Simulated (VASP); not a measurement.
# VASP 6.6.1 run: MgS

INCAR

```
SIGMA = 0.02
ISIF = 2
NBANDS = 11
LREAL = .FALSE.
IBRION = -1
EDIFF = 1E-7
NSW = 0
PREC = Accurate
LCHARG = .FALSE.
NELM = 98
LASPH = .TRUE.
ISMEAR = -1
LWAVE = .FALSE.
ENCUT = 520
GGA = PE
```

KPOINTS

```
KPOINTS created by Atomic Simulation Environment
0
Gamma
8 8 8
0 0 0
```

POSCAR

```
Mg S
 1.0000000000000000
     2.8214410000000001   -0.0094360000000000    2.8214410000000001
    -0.0094360000000000    2.8214410000000001    2.8214410000000001
     2.8214410000000001    2.8214410000000001   -0.0094360000000000
 Mg  S
   1   1
Cartesian
 -0.0017857473000326 -0.0017857473000326 -0.0017857473000326
  1.4101472473000329  1.4101472473000329  1.4101472473000329
```

The recommended PBE PAW datasets give the neutral cell 8 valence electrons.

Command

```
mpirun -np 1 vasp_std
```

Q: Predict the outcome of this run.

A: VASP stopped before the first electronic step.

Standard output (part)

```
|     EEEEEEE  RRRRRR   RRRRRR   OOOOOOO  RRRRRR      ###     ###     ###     |
|     E        R     R  R     R  O     O  R     R     ###     ###     ###     |
|     E        R     R  R     R  O     O  R     R     ###     ###     ###     |
|     EEEEE    RRRRRR   RRRRRR   O     O  RRRRRR       #       #       #      |
|     E        R    R   R    R   O     O  R    R      ###     ###     ###     |
|     EEEEEEE  R     R  R     R  OOOOOOO  R     R     ###     ###     ###     |
|     ERROR: the triple product of the basis vectors is negative exchange     |
|     two basis vectors                                                       |
|       ---->  I REFUSE TO CONTINUE WITH THIS SICK JOB ... BYE!!! <----       |
```

The fault: left-handed cell vectors.

The VASP run behind this (2 atoms in its input) lasted 0.8 s of wall time on one MPI rank of Intel Xeon Platinum 8488C. The host was shared with other jobs.
